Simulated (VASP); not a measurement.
Y2CrBr2O2: single point with r2SCAN

Y2CrBr2O2:

```
CELL_PARAMETERS angstrom
0.00000 3.94005 0.00000
3.94005 0.00000 0.00000
1.97002 1.97002 -8.45861
ATOMIC_POSITIONS crystal
Y 0.39500 0.39500 0.21000
Y 0.60500 0.60500 0.79000
Cr 0.00000 0.00000 0.00000
O 0.50000 0.00000 0.00000
O 0.00000 0.50000 0.00000
Br 0.14700 0.14700 0.70600
Br 0.85300 0.85300 0.29400
```

The cell was built by a generator and needn't be a form met in nature.

```yaml
Program: VASP 6.6.1
Task: single point
Functional: r2SCAN
Potentials_or_basis: VASP PAW PBE potentials, release 64 (Y_sv, Cr_pv, O, Br)
Cutoff: 520 eV
k_mesh: 5 × 5 × 5
Occupations: fermi-dirac, width 0.1177 eV
Spin: no spin polarisation
```

| Property | Result |
| --- | --- |
| Pressure | -1.4 GPa |
| Largest force | 2.869 eV/Å |
| Band gap on the k mesh | none (metal or under the smearing width) |

Forces in eV/Å, atoms in the order of the input:
```
Y    0.000  0.000  2.869
Y    0.000  0.000 -2.869
Cr   0.000  0.000  0.000
O    0.000  0.000  0.000
O    0.000  0.000  0.000
Br   0.000  0.000  1.224
Br   0.000  0.000 -1.224
```

Stress tensor (GPa, compression positive):
```
 0.20  0.00  0.00
 0.00  0.20  0.00
 0.00  0.00 -4.53
```

Levels at points of the mesh, in eV from the Fermi level:
```tsv
k point	band 27	band 28	band 29	band 30	band 31	band 32	band 33	band 34
(0.00, 0.00, 0.00)	-4.47	-1.50	-1.37	-1.35	-1.35	-0.59	-0.35	0.60
```

It took 5.5 min on 1 thread of Intel(R) Xeon(R) Platinum 8488C (Sapphire Rapids), on a shared host, peak memory 0.32 GiB.

Caveat: the PAW data sets were made with another functional, which shifts forces and pressure a little; the run has no spin polarisation; semilocal functionals often make such compounds metallic where correlation or magnetic order opens a gap, which also shifts bond lengths. Spin polarisation is off, so any magnetic state and its effect on volume and gap are missing.
